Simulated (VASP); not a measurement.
# Core-hole spectrum of NiO2

What does the core hole do to the absorption edge in NiO2? The cell has space group R-3m, a computed entry that need not be the common form of this compound. It is a sheet, with more than 5 Å of empty space along c, on which tensors and screening depend. The start is a computed cell from the Materials Project.

Calculated with VASP 6.6.1; LDA, DFT+U (Ni d 5 eV), spin-polarised from an antiferromagnetic start; plane waves and PAW (O, Ni, O), in the first sound run; inputs show where later runs differ.

## Step 1: Set-up

It takes space group R-3m (No. 166, trigonal). Conventional cell: a = 2.804 Å, b = 2.804 Å, c = 20.923 Å, α = 90.00°, β = 90.00°, γ = 120.00°. Nearest to O lie 3 Ni at 1.88 Å. Ni has 6 O at 1.88 Å nearest. Farther neighbours and most contacts between anions are not listed.

## Step 2: Supercell without a hole

The cell without a hole gives, with ICORELEVEL = 1, the Kohn-Sham core levels of the initial state. It is a supercell, which puts a hole 4.9 Å from its nearest image.

INCAR reads:

```
SYSTEM = NiO2
PREC = Accurate
ENCUT = 400
EDIFF = 1E-05
NELM = 100
ISMEAR = 0
SIGMA = 0.05
LREAL = .FALSE.
ALGO = Normal
GGA = CA
NBANDS = 93
ISPIN = 2
MAGMOM = 0 2 2 2 -2 -2 -2 0 0 0 0 0 0 0 0 0 0 0
LDAU = .TRUE.
LDAUTYPE = 2
LDAUL = -1 2 -1
LDAUU = 0 5 0
LDAUJ = 0 0 0
LDAUPRINT = 1
LASPH = .TRUE.
LMAXMIX = 4
LWAVE = .FALSE.
LCHARG = .FALSE.
KPAR = 4
NCORE = 2
ICORELEVEL = 1
```

POSCAR reads:

```
NiO2
1.0
    0.0000000000     -4.8571169784      0.0000000000
    4.2063866925     -2.4285584892      0.0000000000
    0.0000000000      1.6190389928     13.9485895118
O Ni O
1 6 11
Direct
    0.8560611667      0.6666666667      0.5681835000
    0.6666666667      0.6666666667      0.0000000000
    0.3333333333      0.3333333333      0.0000000000
    0.0000000000      0.0000000000      0.0000000000
    0.1666666667      0.6666666667      0.5000000000
    0.8333333333      0.3333333333      0.5000000000
    0.5000000000      0.0000000000      0.5000000000
    0.5227278333      0.3333333333      0.5681835000
    0.1893945000      0.0000000000      0.5681835000
    0.3560611667      0.6666666667      0.0681835000
    0.0227278333      0.3333333333      0.0681835000
    0.6893945000      0.0000000000      0.0681835000
    0.9772721667      0.6666666667      0.9318165000
    0.6439388333      0.3333333333      0.9318165000
    0.3106055000      0.0000000000      0.9318165000
    0.4772721667      0.6666666667      0.4318165000
    0.1439388333      0.3333333333      0.4318165000
    0.8106055000      0.0000000000      0.4318165000
```

KPOINTS reads:

```
Automatic mesh
0
Gamma
4 4 2
0 0 0
```

The projector-augmented-wave data sets are O, Ni and O (PBE family, release 64).

Command:

```console
$ mpirun -np 8 vasp_std
```

What it wrote:

```text
[banner, memory and clock lines left out]
running    8 mpi-ranks, on    1 nodes
 distrk:  each k-point on    2 cores,    4 groups
 distr:  one band on    2 cores,    1 groups

 POSCAR found type information on POSCAR O NiO
 POSCAR found :  3 types and      18 ions
|                                                                             |
|               ----> ADVICE to this user running VASP <----                  |
|                                                                             |
|     You have a (more or less) 'large supercell' and for larger cells it     |
|     might be more efficient to use real-space projection operators.         |
|     Therefore, try LREAL= Auto in the INCAR file.                           |
|     Mind: For very accurate calculation, you might also keep the            |
|     reciprocal projection scheme (i.e. LREAL=.FALSE.).                      |
|                                                                             |

|                                                                             |
|               ----> ADVICE to this user running VASP <----                  |
|                                                                             |
|     You enforced a specific xc type in the INCAR file but a different       |
|     [... a line on the potential file left out ...]
|     I HOPE YOU KNOW WHAT YOU ARE DOING!                                     |
|                                                                             |

 LDA part: xc-table for (Slater(with rela. corr.)+CA(PZ))
 , standard interpolation
 POSCAR, INCAR and KPOINTS ok, starting setup
 FFT: planning ... GRIDC
 FFT: planning ... GRID_SOFT
 FFT: planning ... GRID
 WAVECAR not read
 entering main loop
       N       E                     dE             d eps       ncg     rms          rms(c)
DAV:   1     0.140961821034E+04    0.14096E+04   -0.51019E+04  5208   0.128E+03
DAV:   2     0.138130505462E+03   -0.12715E+04   -0.11222E+04  5728   0.369E+02
DAV:   3    -0.119469926566E+03   -0.25760E+03   -0.24305E+03  5575   0.185E+02
DAV:   4    -0.134168096287E+03   -0.14698E+02   -0.14498E+02  5896   0.495E+01
DAV:   5    -0.134456863744E+03   -0.28877E+00   -0.28824E+00  6096   0.750E+00    0.981E+01
DAV:   6    -0.149816692290E+03   -0.15360E+02   -0.38811E+02  7683   0.253E+02    0.149E+02
DAV:   7    -0.106023407563E+03    0.43793E+02   -0.10594E+02  6860   0.111E+02    0.636E+01
DAV:   8    -0.957302643188E+02    0.10293E+02   -0.45428E+01  7632   0.726E+01    0.237E+01
DAV:   9    -0.100063776130E+03   -0.43335E+01   -0.13545E+01  7211   0.255E+01    0.185E+01
DAV:  10    -0.100703467347E+03   -0.63969E+00   -0.24392E+00  6072   0.217E+01    0.129E+01
DAV:  11    -0.102897023540E+03   -0.21936E+01   -0.97106E-01  7182   0.155E+01    0.755E+00
DAV:  12    -0.103999024678E+03   -0.11020E+01   -0.10350E+00  7243   0.729E+00    0.423E+00
DAV:  13    -0.104261583023E+03   -0.26256E+00   -0.45533E-01  6507   0.712E+00    0.224E+00
DAV:  14    -0.104301788620E+03   -0.40206E-01   -0.15899E-01  6560   0.489E+00    0.148E+00
DAV:  15    -0.104315890875E+03   -0.14102E-01   -0.52941E-02  6104   0.338E+00    0.904E-01
DAV:  16    -0.104322557155E+03   -0.66663E-02   -0.17157E-02  6648   0.178E+00    0.541E-01
DAV:  17    -0.104325004590E+03   -0.24474E-02   -0.82998E-03  6592   0.121E+00    0.350E-01
DAV:  18    -0.104325311141E+03   -0.30655E-03   -0.30706E-03  6296   0.744E-01    0.193E-01
DAV:  19    -0.104325600431E+03   -0.28929E-03   -0.81334E-04  6560   0.300E-01    0.111E-01
DAV:  20    -0.104325679248E+03   -0.78817E-04   -0.33365E-04  6224   0.188E-01    0.550E-02
DAV:  21    -0.104325722890E+03   -0.43642E-04   -0.14489E-04  6496   0.155E-01    0.404E-02
DAV:  22    -0.104325726997E+03   -0.41074E-05   -0.56374E-05  5752   0.131E-01
   1 F= -.10432573E+03 E0= -.10432573E+03  d E =-.118287E-17  mag=    -0.0000
```

The job ended after 96 s (8 MPI ranks of AMD EPYC 9R45, shared host; peak memory 2.4 GiB; 12 min of CPU time).

Lines that name or quote the potential files are left out of all logs, and their timing lines are given in words.

OUTCAR, selected parts (step 2):

```text
ion  position               nearest neighbor table
   1  0.856  0.667  0.568-   5 1.88   7 1.88   6 1.88
   2  0.667  0.667  0.000-  12 1.88  13 1.88  10 1.88  15 1.88  11 1.88  14 1.88   4 2.80   3 2.80
                             3 2.80   4 2.80   4 2.80   3 2.80
   3  0.333  0.333  0.000-  15 1.88  11 1.88  14 1.88  12 1.88  13 1.88  10 1.88   4 2.80   2 2.80
                             2 2.80   4 2.80   4 2.80   2 2.80
   4  0.000  0.000  0.000-  11 1.88  13 1.88  12 1.88  15 1.88  14 1.88  10 1.88   2 2.80   3 2.80
                             2 2.80   3 2.80   3 2.80   2 2.80
   5  0.167  0.667  0.500-   9 1.88  16 1.88   1 1.88  18 1.88   8 1.88  17 1.88   7 2.80   6 2.80
                             6 2.80   7 2.80   7 2.80   6 2.80
   6  0.833  0.333  0.500-  18 1.88   8 1.88  17 1.88   9 1.88  16 1.88   1 1.88   7 2.80   5 2.80
                             5 2.80   7 2.80   7 2.80   5 2.80
   7  0.500  0.000  0.500-   8 1.88  16 1.88   9 1.88  18 1.88  17 1.88   1 1.88   6 2.80   5 2.80
                             5 2.80   6 2.80   6 2.80   5 2.80
   8  0.523  0.333  0.568-   7 1.88   6 1.88   5 1.88
   9  0.189  0.000  0.568-   5 1.88   7 1.88   6 1.88
  10  0.356  0.667  0.068-   2 1.88   4 1.88   3 1.88
  11  0.023  0.333  0.068-   4 1.88   3 1.88   2 1.88
  12  0.689  0.000  0.068-   2 1.88   4 1.88   3 1.88
  13  0.977  0.667  0.932-   4 1.88   2 1.88   3 1.88
  14  0.644  0.333  0.932-   3 1.88   4 1.88   2 1.88
  15  0.311  0.000  0.932-   3 1.88   4 1.88   2 1.88
  16  0.477  0.667  0.432-   7 1.88   5 1.88   6 1.88
  17  0.144  0.333  0.432-   6 1.88   7 1.88   5 1.88
  18  0.811  0.000  0.432-   6 1.88   7 1.88   5 1.88

  LATTYP: Found a base centered monoclinic cell.
 ALAT       =     4.8571169784
 B/A-ratio  =     1.7320508076
 C/A-ratio  =     2.8910643198
 COS(beta)  =    -0.1152977923

 Subroutine GETGRP returns: Found  2 space group operations
 (whereof  1 operations were pure point group operations)

The static configuration has the point symmetry C_1 .
 The point group associated with its full space group is C_1h.

 Found     14 irreducible k-points:

   k-points           NKPTS =     14   k-points in BZ     NKDIM =     14   number of bands    NBANDS=     93

   dimension x,y,z NGX =    32 NGY =   32 NGZ =   96
   dimension x,y,z NGXF=    64 NGYF=   64 NGZF=  192

   ENCUT  =  400.0 eV  29.40 Ry    5.42 a.u.   7.92  7.92 22.90*2*pi/ulx,y,z

   NELECT =     132.0000    total number of electrons

 k-points in reciprocal lattice and weights: Automatic mesh
   0.00000000  0.00000000  0.00000000       0.031
   0.25000000  0.00000000  0.00000000       0.125
   0.50000000  0.00000000  0.00000000       0.062
   0.00000000  0.25000000  0.00000000       0.062
   0.50000000  0.25000000  0.00000000       0.062
  -0.25000000  0.25000000  0.00000000       0.125
   0.00000000  0.50000000  0.00000000       0.031
   0.00000000  0.00000000  0.50000000       0.031
   0.25000000  0.00000000  0.50000000       0.125
[...]
-0.25000000  0.25000000  0.50000000       0.125
   0.00000000  0.50000000  0.50000000       0.031

atom =   2  type =  2  l = 2

 onsite density matrix

spin component  1

  0.8466  0.0000  0.0000  0.1824  0.0000
  0.0000  0.7587 -0.0000  0.0000  0.1824
  0.0000 -0.0000  0.9857  0.0000  0.0000
  0.1824  0.0000  0.0000  0.7587  0.0000
  0.0000  0.1824  0.0000  0.0000  0.8467

spin component  2

  0.8465  0.0000  0.0000  0.1825  0.0000
  0.0000  0.7586 -0.0000  0.0000  0.1825
  0.0000 -0.0000  0.9855  0.0000 -0.0000
  0.1825  0.0000  0.0000  0.7586  0.0000
  0.0000  0.1825 -0.0000  0.0000  0.8465

 occupancies and eigenvectors

  o =  0.6148  v =  0.0000  0.0000  0.0000  0.0000  0.0000 -0.6188  0.0000  0.0000  0.7855  0.0000      0.0000  0.0000  0.0000  0.0000  0.0000  0.0000  0.0000  0.0000  0.0000  0.0000
  o =  0.6148  v =  0.0000  0.0000  0.0000  0.0000  0.0000  0.0000 -0.7855 -0.0000  0.0000  0.6188      0.0000  0.0000  0.0000  0.0000  0.0000  0.0000  0.0000  0.0000  0.0000  0.0000
  o =  0.6150  v = -0.6188  0.0000  0.0000  0.7856  0.0000  0.0000  0.0000  0.0000  0.0000  0.0000      0.0000  0.0000  0.0000  0.0000  0.0000  0.0000  0.0000  0.0000  0.0000  0.0000
  o =  0.6150  v =  0.0000 -0.7856 -0.0000  0.0000  0.6188  0.0000  0.0000  0.0000  0.0000  0.0000      0.0000  0.0000  0.0000  0.0000  0.0000  0.0000  0.0000  0.0000  0.0000  0.0000
  o =  0.9855  v =  0.0000  0.0000  0.0000  0.0000  0.0000  0.0000 -0.0003 -1.0000  0.0000 -0.0004      0.0000  0.0000  0.0000  0.0000  0.0000  0.0000  0.0000  0.0000  0.0000  0.0000
  o =  0.9857  v =  0.0000 -0.0003 -1.0000  0.0000 -0.0003  0.0000  0.0000  0.0000  0.0000  0.0000      0.0000  0.0000  0.0000  0.0000  0.0000  0.0000  0.0000  0.0000  0.0000  0.0000
  o =  0.9902  v =  0.0000  0.0000  0.0000  0.0000  0.0000 -0.7855  0.0000  0.0000 -0.6188  0.0000      0.0000  0.0000  0.0000  0.0000  0.0000  0.0000  0.0000  0.0000  0.0000  0.0000
  o =  0.9902  v =  0.0000  0.0000  0.0000  0.0000  0.0000  0.0000  0.6188 -0.0004  0.0000  0.7855      0.0000  0.0000  0.0000  0.0000  0.0000  0.0000  0.0000  0.0000  0.0000  0.0000
  o =  0.9904  v = -0.7856  0.0000  0.0000 -0.6188  0.0000  0.0000  0.0000  0.0000  0.0000  0.0000      0.0000  0.0000  0.0000  0.0000  0.0000  0.0000  0.0000  0.0000  0.0000  0.0000
  o =  0.9904  v =  0.0000  0.6188 -0.0004  0.0000  0.7856  0.0000  0.0000  0.0000  0.0000  0.0000      0.0000  0.0000  0.0000  0.0000  0.0000  0.0000  0.0000  0.0000  0.0000  0.0000

atom =   3  type =  2  l = 2

 onsite density matrix

spin component  1

  0.8466  0.0000 -0.0000  0.1825 -0.0000
  0.0000  0.7587 -0.0000 -0.0000  0.1825
 -0.0000 -0.0000  0.9857  0.0000  0.0000
  0.1825 -0.0000  0.0000  0.7587 -0.0000
 -0.0000  0.1825  0.0000 -0.0000  0.8466

spin component  2

  0.8465  0.0000 -0.0000  0.1825 -0.0000
  0.0000  0.7586 -0.0000 -0.0000  0.1825
 -0.0000 -0.0000  0.9855  0.0000  0.0000
  0.1825 -0.0000  0.0000  0.7585 -0.0000
 -0.0000  0.1825  0.0000 -0.0000  0.8465

 occupancies and eigenvectors

  o =  0.6148  v =  0.0000  0.0000  0.0000  0.0000  0.0000 -0.6187  0.0180 -0.0000  0.7853 -0.0142      0.0000  0.0000  0.0000  0.0000  0.0000  0.0000  0.0000  0.0000  0.0000  0.0000
  o =  0.6148  v =  0.0000  0.0000  0.0000  0.0000  0.0000  0.0142  0.7853  0.0000 -0.0180 -0.6187      0.0000  0.0000  0.0000  0.0000  0.0000  0.0000  0.0000  0.0000  0.0000  0.0000
  o =  0.6150  v =  0.6160 -0.0747 -0.0000 -0.7820  0.0588  0.0000  0.0000  0.0000  0.0000  0.0000      0.0000  0.0000  0.0000  0.0000  0.0000  0.0000  0.0000  0.0000  0.0000  0.0000
[...]
o =  0.6148  v =  0.6187  0.0180  0.0000 -0.7853 -0.0142  0.0000  0.0000  0.0000  0.0000  0.0000      0.0000  0.0000  0.0000  0.0000  0.0000  0.0000  0.0000  0.0000  0.0000  0.0000
  o =  0.6148  v = -0.0142  0.7853  0.0000  0.0180 -0.6187  0.0000  0.0000  0.0000  0.0000  0.0000      0.0000  0.0000  0.0000  0.0000  0.0000  0.0000  0.0000  0.0000  0.0000  0.0000
  o =  0.6150  v =  0.0000  0.0000  0.0000  0.0000  0.0000  0.6187  0.0083  0.0000 -0.7855 -0.0065      0.0000  0.0000  0.0000  0.0000  0.0000  0.0000  0.0000  0.0000  0.0000  0.0000
  o =  0.6150  v =  0.0000  0.0000  0.0000  0.0000  0.0000 -0.0065  0.7855  0.0000  0.0083 -0.6187      0.0000  0.0000  0.0000  0.0000  0.0000  0.0000  0.0000  0.0000  0.0000  0.0000
  o =  0.9854  v =  0.0000  0.0003  1.0000  0.0000  0.0004  0.0000  0.0000  0.0000  0.0000  0.0000      0.0000  0.0000  0.0000  0.0000  0.0000  0.0000  0.0000  0.0000  0.0000  0.0000
  o =  0.9857  v =  0.0000  0.0000  0.0000  0.0000  0.0000 -0.0000  0.0002  1.0000 -0.0000  0.0003      0.0000  0.0000  0.0000  0.0000  0.0000  0.0000  0.0000  0.0000  0.0000  0.0000
  o =  0.9902  v =  0.7855 -0.0054  0.0000  0.6188 -0.0069  0.0000  0.0000  0.0000  0.0000  0.0000      0.0000  0.0000  0.0000  0.0000  0.0000  0.0000  0.0000  0.0000  0.0000  0.0000
  o =  0.9902  v =  0.0069  0.6188 -0.0005  0.0054  0.7855  0.0000  0.0000  0.0000  0.0000  0.0000      0.0000  0.0000  0.0000  0.0000  0.0000  0.0000  0.0000  0.0000  0.0000  0.0000
  o =  0.9904  v =  0.0000  0.0000  0.0000  0.0000  0.0000  0.7839 -0.0410  0.0000  0.6174 -0.0521      0.0000  0.0000  0.0000  0.0000  0.0000  0.0000  0.0000  0.0000  0.0000  0.0000
  o =  0.9904  v =  0.0000  0.0000  0.0000  0.0000  0.0000  0.0521  0.6174 -0.0004  0.0410  0.7839      0.0000  0.0000  0.0000  0.0000  0.0000  0.0000  0.0000  0.0000  0.0000  0.0000

 the core state eigenenergies are
   1-  1s   -507.6619
   2-  1s  -8206.7539  2s   -976.8337  2p   -839.7054  3s   -104.9807  3p    -65.3147

   3-  1s  -8206.7585  2s   -976.8380  2p   -839.7097  3s   -104.9833  3p    -65.3172

   4-  1s  -8206.7584  2s   -976.8380  2p   -839.7097  3s   -104.9833  3p    -65.3172

   5-  1s  -8206.7523  2s   -976.8322  2p   -839.7038  3s   -104.9800  3p    -65.3140

   6-  1s  -8206.7576  2s   -976.8372  2p   -839.7089  3s   -104.9829  3p    -65.3168

   7-  1s  -8206.7576  2s   -976.8372  2p   -839.7089  3s   -104.9829  3p    -65.3168

   8-  1s   -507.6619
   9-  1s   -507.6619
  10-  1s   -507.6604
  11-  1s   -507.6604
  12-  1s   -507.6604
  13-  1s   -507.6619
  14-  1s   -507.6619
  15-  1s   -507.6619
  16-  1s   -507.6631
  17-  1s   -507.6631
  18-  1s   -507.6631

 E-fermi :  -1.8122

 spin component 1
 k-point     1 :       0.0000    0.0000    0.0000
  band No.  band energies     occupation
    ...
     62      -2.6628      1.00000
     63      -2.3850      1.00000
     64      -2.3850      1.00000
     65      -2.3755      1.00000
     66      -2.3755      1.00000
     67      -0.0189      0.00000
     68      -0.0181      0.00000
     69      -0.0178      0.00000
     70      -0.0171      0.00000
     71      -0.0161      0.00000
    ...

 k-point     2 :       0.2500    0.0000    0.0000
  band No.  band energies     occupation
    ...
     62      -2.4408      1.00000
     63      -2.4009      1.00000
     64      -2.3832      1.00000
     65      -2.3536      1.00000
     66      -2.3286      1.00000
     67      -0.0705      0.00000
     68      -0.0660      0.00000
     69       0.0562      0.00000
     70       0.0582      0.00000
     71       0.0638      0.00000
    ...

 k-point     3 :       0.5000    0.0000    0.0000
  band No.  band energies     occupation
    ...
     62      -2.8094      1.00000
     63      -2.1259      1.00000
     64      -2.1259      1.00000
     65      -2.1151      1.00000
     66      -2.1151      1.00000
     67      -0.1890      0.00000
     68      -0.1890      0.00000
     69      -0.1812      0.00000
     70      -0.1810      0.00000
     71       0.0371      0.00000
    ...

 k-point     4 :       0.0000    0.2500    0.0000
  band No.  band energies     occupation
    ...
     62      -2.4402      1.00000
     63      -2.4009      1.00000
     64      -2.3827      1.00000
     65      -2.3540      1.00000
     66      -2.3265      1.00000
     67      -0.0723      0.00000
     68      -0.0640      0.00000
     69       0.0541      0.00000
     70       0.0603      0.00000
     71       0.0654      0.00000
    ...

 k-point     5 :       0.5000    0.2500    0.0000
  band No.  band energies     occupation
    ...
     62      -2.5927      1.00000
     63      -2.5850      1.00000
     64      -2.5850      1.00000
     65      -2.1795      1.00000
     66      -2.1689      1.00000
     67      -0.4422      0.00000
     68      -0.4291      0.00000
     69      -0.1430      0.00000
     70      -0.1426      0.00000
     71      -0.1416      0.00000
    ...

 k-point     6 :      -0.2500    0.2500    0.0000
  band No.  band energies     occupation
    ...
     62      -2.5898      1.00000
     63      -2.5891      1.00000
     64      -2.5848      1.00000
     65      -2.1853      1.00000
     66      -2.1659      1.00000
     67      -0.4376      0.00000
     68      -0.4348      0.00000
     69      -0.1480      0.00000
     70      -0.1439      0.00000
     71      -0.1418      0.00000
    ...

  Total      -33.1191984    -33.1207263    -23.6346657      0.0000000      0.0069396      0.0000000
  in kB     -186.1968575   -186.2054476   -132.8746077      0.0000000      0.0390146      0.0000000
  external PRESSURE =    -168.4256376 kB  Pullay stress =       0.0000000 kB

  energy-cutoff  :      400.00
  volume of cell :      284.98
      direct lattice vectors                 reciprocal lattice vectors
     0.000000000 -4.857116978  0.000000000    -0.118866865 -0.205883450  0.023897279
     4.206386692 -2.428558489  0.000000000     0.237733730  0.000000000  0.000000000
     0.000000000  1.619038993 13.948589512     0.000000000  0.000000000  0.071691837

 POSITION                                       TOTAL-FORCE (eV/Angst)
 -----------------------------------------------------------------------------------
      2.80426     -4.85712      7.92536         0.000000     -0.000240     -1.205065
      2.80426     -4.85712      0.00000         0.000000      0.000004      0.000306
      1.40213     -2.42856      0.00000         0.000182     -0.000002      0.000242
      0.00000      0.00000      0.00000        -0.000182     -0.000002      0.000242
      2.80426     -1.61904      6.97429         0.000000      0.000007     -0.000403
      1.40213     -4.04760      6.97429         0.000202     -0.000006     -0.000448
      0.00000     -1.61904      6.97429        -0.000202     -0.000006     -0.000448
      1.40213     -2.42856      7.92536         0.000464      0.000315     -1.204875
      0.00000      0.00000      7.92536        -0.000464      0.000315     -1.204875
      2.80426     -3.23808      0.95106         0.000000     -0.000311     -1.204159
      1.40213     -0.80952      0.95106         0.000519      0.000329     -1.203965
      0.00000     -3.23808      0.95106        -0.000519      0.000329     -1.203965
      2.80426     -4.85712     12.99753         0.000000      0.000329      1.204452
      1.40213     -2.42856     12.99753         0.000513     -0.000341      1.204246
      0.00000     -0.00000     12.99753        -0.000513     -0.000341      1.204246
      2.80426     -3.23808      6.02323         0.000000      0.000158      1.204950
      1.40213     -0.80952      6.02323         0.000386     -0.000269      1.204759
      0.00000     -3.23808      6.02323        -0.000386     -0.000269      1.204759
 -----------------------------------------------------------------------------------
    total drift:                                0.000001     -0.000014      0.002334

  FREE ENERGIE OF THE ION-ELECTRON SYSTEM (eV)
  ---------------------------------------------------
  free  energy   TOTEN  =      -104.3257269975 eV

  energy  without entropy=     -104.3257269975  energy(sigma->0) =     -104.32572700

[... 6 further parts left out ...]
```

The magnetic state follows from one typed start and may not be the lowest. These are scalar-relativistic Kohn-Sham levels of the ground state, with no core hole, so they are not binding energies. The PAW data sets were made with PBE, though LDA sets exist; this is a small mismatch.

This step gave:

```yaml
free_energy_toten: -104.3257 eV
fermi_energy: -1.812 eV
pressure: -16.84 GPa
```

The two shallowest core shells; atoms whose shallowest level rounds to another's at 0.01 eV are left out. Core levels, by row:

| atom | shell | level below the valence-band top (eV) |
| --- | --- | --- |
| O1 | 1s | 505.5 |
| Ni2 | 3s | 102.9 |
| Ni2 | 3p | 63.2 |

(Continued in part 2 of 4.)

[Lines on the potential files, build, host, timing and source positions are cut from VASP's logs without a mark.]

[Logs are printed without paths, hosts, clocks, repeated set-up lines and the standing remarks that a program may print on its own settings, such as how far it seeks lower states.]

[Hosts, paths, dates, database ids (printed as entryN), source tags and the programs' standing remarks are cut or masked in the printed files.]
